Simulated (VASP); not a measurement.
# MgCdS2 (Cm) in VASP: a series of runs

The runs below take MgCdS2 through single point, with PBE, r2SCAN.

Everything below comes from runs of VASP 6.6.1. Logs are shortened: lines on timing, memory, paths and dates and some standing lists are left out, and cuts for length are marked.

### 1 The cell of the first run

It takes space group Cm (No. 8, monoclinic). The conventional cell has a = 7.070 Å, b = 4.053 Å, c = 7.061 Å, α = 90.00°, β = 109.50°, γ = 90.00°. Within 3.2 Å of Mg (site symmetry m) lie 4 S at 2.44 to 2.47 Å. Within 3.3 Å of Cd (site symmetry m) lie 4 S at 2.52 to 2.54 Å. S (site symmetry m) has 3 Mg at 2.46 to 2.47 Å and 1 Cd at 2.54 Å within 3.3 Å. Within 3.2 Å of S (site symmetry m) lie 1 Mg at 2.44 Å and 3 Cd at 2.52 Å.

### 2 Single point, PBE (uniaxial x strain -0.7%)

Contents of INCAR:

```
ALGO = Normal ; EDIFF = 1E-6
ENCUT = 520 ; GGA = PE
ISIF = 2 ; ISMEAR = -1
LASPH = True ; LCHARG = True
LELF = True ; LREAL = False
LVHAR = True ; LWAVE = False
NBANDS = 21 ; NELM = 100
PREC = Accurate ; SIGMA = 0.02
```

Contents of KPOINTS:

```
k-points
0
Gamma
  8 8 8
```

Contents of POSCAR:

```
MgCdS2
1.0
    2.0264391408      1.1783313359      6.6561560495
   -2.0264391408      1.1783313359      6.6561560495
    0.0000000000     -2.3566626719      6.6561560495
Mg Cd S
1 1 2
Direct
    1.0011575260      0.0011575260      0.0002776329
    0.4995444784      0.4995444784      0.4974449791
    0.3711415824      0.3711415824      0.3728695167
    0.8781564133      0.8781564133      0.8794078713
```

Potentials or basis: VASP PAW PBE potentials, release 64 (Mg, Cd, S).

Launch:

```console
> cat potpaw_PBE.64/Mg/POTCAR potpaw_PBE.64/Cd/POTCAR potpaw_PBE.64/S/POTCAR > POTCAR
> mpirun -np 1 vasp_std > vasp.out
```

OUTCAR:

```text
EDIFF = 1E-6
   ENCUT = 520
   GGA = PE
   ISIF = 2
   ISMEAR = -1
   LASPH = True
   LREAL = False
   NELM = 100
   PREC = Accurate

 ion  position               nearest neighbor table
   1  0.001  0.001  0.000-   4 2.44   3 2.46   3 2.46   3 2.47
   2  0.500  0.500  0.497-   4 2.52   4 2.52   4 2.52   3 2.54
   3  0.371  0.371  0.373-   1 2.46   1 2.46   1 2.47   2 2.54
   4  0.878  0.878  0.879-   1 2.44   2 2.52   2 2.52   2 2.52

  LATTYP: Found a base centered monoclinic cell.
 ALAT       =     7.0699880156
 B/A-ratio  =     0.5732510823
 C/A-ratio  =     0.9987342302
 COS(beta)  =    -0.3337557913

  Lattice vectors:

 A1 = (   2.0264391408,   3.5349940078,   0.0000000000)
 A2 = (  -2.0264391408,   3.5349940078,   0.0000000000)
 A3 = (   0.0000000000,  -2.3566626719,   6.6561560495)

Analysis of symmetry for initial positions (statically):
=====================================================================
 Subroutine PRICEL returns:
 Original cell was already a primitive cell.

 Routine SETGRP: Setting up the symmetry group for a
 base centered monoclinic supercell.

 Subroutine GETGRP returns: Found  2 space group operations
 (whereof  2 operations were pure point group operations)
 out of a pool of  4 trial point group operations.

The static configuration has the point symmetry C_1h.

Analysis of symmetry for dynamics (positions and initial velocities):
=====================================================================
 Subroutine PRICEL returns:
 Original cell was already a primitive cell.

 Routine SETGRP: Setting up the symmetry group for a
 base centered monoclinic supercell.

 Subroutine GETGRP returns: Found  2 space group operations
 (whereof  2 operations were pure point group operations)
 out of a pool of  4 trial point group operations.

The dynamic configuration has the point symmetry C_1h.

 Subroutine INISYM returns: Found  2 space group operations
 (whereof  2 operations are pure point group operations),
 and found     1 'primitive' translations

----------------------------------------------------------------------------------------

                                     Primitive cell

  volume of cell :      95.3621

  direct lattice vectors                    reciprocal lattice vectors
     2.026439141  1.178331336  6.656156049     0.246738227  0.141442955  0.050078954
    -2.026439141  1.178331336  6.656156049    -0.246738227  0.141442955  0.050078954
     0.000000000 -2.356662672  6.656156049     0.000000000 -0.282885911  0.050078954

  length of vectors
     7.056864295  7.056864295  7.061039039     0.288779784  0.288779784  0.287284424

  position of ions in fractional coordinates (direct lattice)
     0.001157526  0.001157526  0.000277633
     0.499544478  0.499544478  0.497444979
     0.371141582  0.371141582  0.372869517
     0.878156413  0.878156413  0.879407871

  ion indices of the primitive-cell ions
   primitive index   ion index
                 1           1
                 2           2
                 3           3
                 4           4

----------------------------------------------------------------------------------------

 KPOINTS: k-points

Automatic generation of k-mesh.
 Grid dimensions read from file:
 generate k-points for:    8    8    8

 Generating k-lattice:

  Cartesian coordinates                     Fractional coordinates (reciprocal lattice)
     0.030842278  0.017680369  0.006259869     0.125000000 -0.000000000  0.000000000
    -0.030842278  0.017680369  0.006259869    -0.000000000  0.125000000  0.000000000
     0.000000000 -0.035360739  0.006259869     0.000000000  0.000000000  0.125000000

  Length of vectors
     0.036097473  0.036097473  0.035910553

  Shift w.r.t. Gamma in fractional coordinates (k-lattice)
     0.000000000  0.000000000  0.000000000

 Subroutine IBZKPT returns following result:
 ===========================================

 Found    150 irreducible k-points:

 Following reciprocal coordinates:
            Coordinates               Weight
  0.000000  0.000000  0.000000      1.000000
  0.125000  0.000000  0.000000      4.000000
  0.250000  0.000000  0.000000      4.000000
  0.375000  0.000000  0.000000      4.000000
  0.500000  0.000000  0.000000      2.000000
  0.125000  0.125000  0.000000      2.000000
[... 16 lines left out ...]
  0.125000  0.000000  0.125000      4.000000
  0.250000  0.000000  0.125000      4.000000
 [... further k-points ...]
   k-points           NKPTS =    150   k-points in BZ     NKDIM =    150   number of bands    NBANDS=     21
   number of dos      NEDOS =    301   number of ions     NIONS =      4
   total plane-waves  NPLWV = 157464
   dimension x,y,z NGX =    54 NGY =   54 NGZ =   54
   dimension x,y,z NGXF=   108 NGYF=  108 NGZF=  108
   ions per type =               1   1   2
   NGX,Y,Z   is equivalent  to a cutoff of  12.72, 12.72, 12.71 a.u.
   NGXF,Y,Z  is equivalent  to a cutoff of  25.44, 25.44, 25.43 a.u.
 SYSTEM =  unknown system
   PREC   = accura    normal or accurate (medium, high low for compatibility)
   ISTART =      0    job   : 0-new  1-cont  2-samecut
   ICHARG =      2    charge: 1-file 2-atom 10-const
   ISPIN  =      1    spin polarized calculation?
   LNONCOLLINEAR =      F non collinear calculations
   LSORBIT =      F    spin-orbit coupling
   LASPH  =      T    aspherical Exc in radial PAW
   ENCUT  =  520.0 eV  38.22 Ry    6.18 a.u.  13.12 13.12 13.13*2*pi/ulx,y,z
   NELM   =    100;   NELMIN=  2; NELMDL= -5     # of ELM steps
   EDIFF  = 0.1E-05   stopping-criterion for ELM
   LREAL  =      F    real-space projection
   EDIFFG = 0.1E-04   stopping-criterion for IOM
   NSW    =      0    number of steps for IOM
   IBRION =     -1    ionic relax: 0-MD 1-quasi-New 2-CG
   NFREE  =      0    steps in history (QN), initial steepest desc. (CG)
   ISIF   =      2    stress and relaxation
   ISYM   =      2    0-nonsym 1-usesym 2-fastsym
   POTIM  = 0.5000    time-step for ionic-motion
   TEBEG  =    0.0;   TEEND  =   0.0 temperature during run
   PSTRESS=    0.0 pullay stress
   NELECT =      26.0000    total number of electrons
   NUPDOWN=      -1.0000    fix difference up-down
   EMIN   =  10.00;   EMAX   =-10.00  energy-range for DOS
   EFERMI =   0.00;   METHOD = LEGACY
   ISMEAR =    -1;   SIGMA  =   0.02  broadening in eV -4-tet -1-fermi 0-gaus
   EFERMI_NEDOS =   21; number of points for ismear=-14 and -15
   IALGO  =     38    algorithm
   IMIX   =      4    mixing-type and parameters
     AMIX     =   0.40;   BMIX     =  1.00
     AMIX_MAG =   1.60;   BMIX_MAG =  1.00
  volume/ion in A,a.u.               =      23.84       160.88
  Fermi-wavevector in a.u.,A,eV,Ry     =   1.061551  2.006040 15.332265  1.126890
  Thomas-Fermi vector in A             =   2.196971
   LORBIT       =      0    0 simple, 1 ext, 2 COOP (PROOUT), +10 PAW based schemes
   GGA     = PE    functional components
   LHFCALC =     F    Hartree Fock is set to
   AEXX    =    0.0000 exact exchange contribution
   IVDW    =     0    specifies the selected vdW correction
   LEPSILON=     F    determine dielectric tensor
   LRPA    =     F    only Hartree local field effects (RPA)
 non-spin polarized calculation
  energy-cutoff  :      520.00
  volume of cell :       95.36
 maximum number of plane-waves:      2594
 NGX is ok and might be reduce to    54
   NGX = 27   NGY = 27   NGZ = 27

 number of electron      25.9999998 magnetization

 Free energy of the ion-electron system (eV)
  ---------------------------------------------------
  ext. energy  EPLUGINS =         0.00000000
  ---------------------------------------------------
  free energy    TOTEN  =       -14.58485284 eV

  energy without entropy =      -14.58485284  energy(sigma->0) =      -14.58485284

 E-fermi :   1.8366     XC(G=0):  -8.7729

 val. band max:        1.3858860723   @ k =   0.0000   0.0000   0.0000
 cond. band min:       3.3071384263   @ k =   0.0000   0.0000   0.0000
 fundamental gap:      1.9212523540
 Fermi energy:         1.8366092268

 k-point     1 :       0.0000    0.0000    0.0000
  band No.  band energies     occupation
      1     -10.6549      2.00000
      2     -10.0906      2.00000
      3      -6.0619      2.00000
      4      -6.0569      2.00000
      5      -5.7371      2.00000
      6      -5.6679      2.00000
[... 13 lines left out ...]
     20       8.5375      0.00000
     21       9.3876      0.00000

 k-point     2 :       0.1250    0.0000    0.0000
  band No.  band energies     occupation
      1     -10.5888      2.00000
      2     -10.0606      2.00000
      3      -6.0340      2.00000
      4      -6.0265      2.00000
      5      -5.7360      2.00000
      6      -5.6656      2.00000
[... 13 lines left out ...]
     20       8.8718      0.00000
     21       9.5949      0.00000

 k-point     3 :       0.2500    0.0000    0.0000
  band No.  band energies     occupation
      1     -10.4193      2.00000
      2      -9.9913      2.00000
      3      -5.9725      2.00000
      4      -5.9404      2.00000
      5      -5.7361      2.00000
      6      -5.6528      2.00000
[... 13 lines left out ...]
     20       9.4359      0.00000
     21       9.7503      0.00000
[... 457 lines left out ...]
 k-point    23 :       0.1250    0.0000    0.1250
  band No.  band energies     occupation
      1     -10.5835      2.00000
      2     -10.0665      2.00000
      3      -6.0339      2.00000
      4      -6.0258      2.00000
      5      -5.7431      2.00000
      6      -5.6654      2.00000
[... 13 lines left out ...]
     20       8.9048      0.00000
     21       9.5304      0.00000

 k-point    24 :       0.2500    0.0000    0.1250
  band No.  band energies     occupation
      1     -10.4619      2.00000
      2     -10.0191      2.00000
      3      -5.9986      2.00000
      4      -5.9524      2.00000
      5      -5.7497      2.00000
      6      -5.6589      2.00000
[... 13 lines left out ...]
     20       9.1386      0.00000
     21       9.8040      0.00000

 [... further k-points ...]

------------------------ aborting loop because EDIFF is reached ----------------------------------------

  FORCE on cell =-STRESS in cart. coord.  units (eV):
  Direction    XX          YY          ZZ          XY          YZ          ZX
  --------------------------------------------------------------------------------------
  -------------------------------------------------------------------------------------
  Total        1.1876615      1.0091525      0.9636139      0.0000000     -0.0342428      0.0000000
  in kB       19.9538876     16.9547599     16.1896656      0.0000000     -0.5753128      0.0000000
  external PRESSURE =      17.6994377 kB  Pullay stress =       0.0000000 kB

 VOLUME and BASIS-vectors are now :
 -----------------------------------------------------------------------------
  energy-cutoff  :      520.00
  volume of cell :       95.36
      direct lattice vectors                 reciprocal lattice vectors
     2.026439141  1.178331336  6.656156049     0.246738227  0.141442955  0.050078954
    -2.026439141  1.178331336  6.656156049    -0.246738227  0.141442955  0.050078954
     0.000000000 -2.356662672  6.656156049     0.000000000 -0.282885911  0.050078954

 POSITION                                       TOTAL-FORCE (eV/Angst)
 -----------------------------------------------------------------------------------
      0.00000      0.00207      0.01726         0.000000      0.000336      0.013355
      0.00000      0.00495      9.96116         0.000000      0.000661     -0.010684
      0.00000     -0.00407      7.42263         0.000000     -0.000435     -0.064208
      0.00000     -0.00295     17.54377         0.000000     -0.000562      0.061536
 -----------------------------------------------------------------------------------
    total drift:                                0.000000     -0.000452      0.000738

  FREE ENERGIE OF THE ION-ELECTRON SYSTEM (eV)
  ---------------------------------------------------
  free  energy   TOTEN  =       -14.5848528441 eV

  energy  without entropy=      -14.5848528441  energy(sigma->0) =      -14.58485284
```

Run time: 8.2 min. Hardware: 1 thread of Intel Xeon 6975P-C (Granite Rapids), shared host; peak memory 0.61 GiB.

What came out:

```
Free energy            : -14.5849 eV
Pressure               : 1.8 GPa
Largest force          : 0.064 eV/Å
Band gap on the k mesh : 1.92 eV
```

Forces in eV/Å, atoms in the order of the input:
```
Mg   0.000  0.000  0.013
Cd   0.000  0.001 -0.011
S    0.000  0.000 -0.064
S    0.000 -0.001  0.062
```

Caveat: the cell differs from its parent crystal (uniaxial x strain -0.7%). A k mesh can miss the band edges.

### 3 Single point, r2SCAN (uniaxial x strain -0.7%)

POSCAR is that of step 2.

Contents of INCAR.step1:

```
SYSTEM = MgCdS2
ALGO = Normal
EDIFF = 1E-4
ENCUT = 520
GGA = PE
ISMEAR = 0
LASPH = .True.
LCHARG = .False.
LREAL = .False.
LWAVE = .True.
NBANDS = 21
NELM = 100
PREC = Accurate
SIGMA = 0.01
```

Contents of INCAR.step2:

```
SYSTEM = MgCdS2
ALGO = Normal
EDIFF = 1E-6
ENCUT = 520
ISIF = 2
ISMEAR = 0
ISTART = 1
LASPH = .True.
LCHARG = .False.
LMIXTAU = .True.
LREAL = .False.
LWAVE = .False.
METAGGA = R2SCAN
NBANDS = 21
NELM = 100
PREC = Accurate
SIGMA = 0.01
```

Contents of KPOINTS:

```
k-points
0
Gamma
  8 8 8
  0 0 0
```

Potentials or basis: VASP PAW PBE potentials, release 64 (Mg, Cd, S).

Launch:

```console
> cat potpaw_PBE.64/Mg/POTCAR potpaw_PBE.64/Cd/POTCAR potpaw_PBE.64/S/POTCAR > POTCAR
> cp INCAR.step1 INCAR
> mpirun -np 1 vasp_std > vasp.out
> cp INCAR.step2 INCAR
> mpirun -np 1 vasp_std > vasp.out
```

OUTCAR:

```text
SYSTEM = MgCdS2
   EDIFF = 1E-6
   ENCUT = 520
   ISIF = 2
   ISMEAR = 0
   ISTART = 1
   LASPH = .True.
   LREAL = .False.
   METAGGA = R2SCAN
   NELM = 100
   PREC = Accurate

 ion  position               nearest neighbor table
   1  0.001  0.001  0.000-   4 2.44   3 2.46   3 2.46   3 2.47
   2  0.500  0.500  0.497-   4 2.52   4 2.52   4 2.52   3 2.54
   3  0.371  0.371  0.373-   1 2.46   1 2.46   1 2.47   2 2.54
   4  0.878  0.878  0.879-   1 2.44   2 2.52   2 2.52   2 2.52
[... 778 lines left out ...]

  FORCE on cell =-STRESS in cart. coord.  units (eV):
  Direction    XX          YY          ZZ          XY          YZ          ZX
  --------------------------------------------------------------------------------------
  -------------------------------------------------------------------------------------
  Total        0.4086268      0.2193828      0.1984378      0.0000000     -0.0361575      0.0000000
  in kB        6.8653345      3.6858481      3.3339520      0.0000000     -0.6074823      0.0000000
  external PRESSURE =       4.6283782 kB  Pullay stress =       0.0000000 kB

 VOLUME and BASIS-vectors are now :
 -----------------------------------------------------------------------------
  energy-cutoff  :      520.00
  volume of cell :       95.36
      direct lattice vectors                 reciprocal lattice vectors
     2.026439141  1.178331336  6.656156049     0.246738227  0.141442955  0.050078954
    -2.026439141  1.178331336  6.656156049    -0.246738227  0.141442955  0.050078954
     0.000000000 -2.356662672  6.656156049     0.000000000 -0.282885911  0.050078954

 POSITION                                       TOTAL-FORCE (eV/Angst)
 -----------------------------------------------------------------------------------
      0.00000      0.00207      0.01726         0.000000     -0.000727     -0.006633
      0.00000      0.00495      9.96116         0.000000      0.000728     -0.000585
      0.00000     -0.00407      7.42263         0.000000      0.000354     -0.045625
      0.00000     -0.00295     17.54377         0.000000     -0.000355      0.052842
 -----------------------------------------------------------------------------------
    total drift:                               -0.000000     -0.000516     -0.003936

  FREE ENERGIE OF THE ION-ELECTRON SYSTEM (eV)
  ---------------------------------------------------
  free  energy   TOTEN  =       -45.1190713742 eV

  energy  without entropy=      -45.1190713742  energy(sigma->0) =      -45.11907137
```

OUTCAR.step1:

```text
SYSTEM = MgCdS2
   EDIFF = 1E-4
   ENCUT = 520
   GGA = PE
   ISMEAR = 0
[... 808 lines left out ...]
      0.00000      0.00207      0.01726         0.000000      0.000335      0.012833
      0.00000      0.00495      9.96116         0.000000      0.000642     -0.010837
      0.00000     -0.00407      7.42263         0.000000     -0.000417     -0.064504
      0.00000     -0.00295     17.54377         0.000000     -0.000560      0.062508
 -----------------------------------------------------------------------------------
    total drift:                               -0.000000     -0.000469      0.001600

  FREE ENERGIE OF THE ION-ELECTRON SYSTEM (eV)
  ---------------------------------------------------
  free  energy   TOTEN  =       -14.5848423619 eV

  energy  without entropy=      -14.5848423619  energy(sigma->0) =      -14.58484236
```

It took 33 min on 1 thread of Intel Xeon 6975P-C (Granite Rapids), shared host; peak memory 0.63 GiB.

Results:

```
Free energy            : -45.1191 eV
Pressure               : 0.5 GPa
Largest force          : 0.053 eV/Å
Band gap on the k mesh : 2.42 eV
```

Forces in eV/Å, atoms in the order of the input:
```
Mg   0.000 -0.001 -0.007
Cd   0.000  0.001 -0.001
S    0.000  0.000 -0.046
S    0.000  0.000  0.053
```

Levels at points of the mesh, in eV from the valence-band top:
```
           k point  band 11  band 12  band 13  band 14  band 15  band 16
(0.00, 0.00, 0.00)    -0.27    -0.03     0.00     2.42     4.56     7.38
(0.50, 0.00, 0.00)    -1.78    -1.51    -1.08     4.97     4.99     5.95
(0.50, 0.50, 0.00)    -1.74    -0.81    -0.70     3.80     4.12     5.48
(0.00, 0.00, 0.50)    -1.80    -1.47    -1.04     5.01     5.07     5.92
(0.50, 0.00, 0.50)    -1.74    -0.81    -0.73     3.81     4.06     5.45
(0.50, 0.50, 0.50)    -0.98    -0.13    -0.09     3.71     4.61     6.81
```

Caveat: the cell differs from its parent crystal (uniaxial x strain -0.7%); the PAW data sets were made with another functional, which shifts forces and pressure a little.
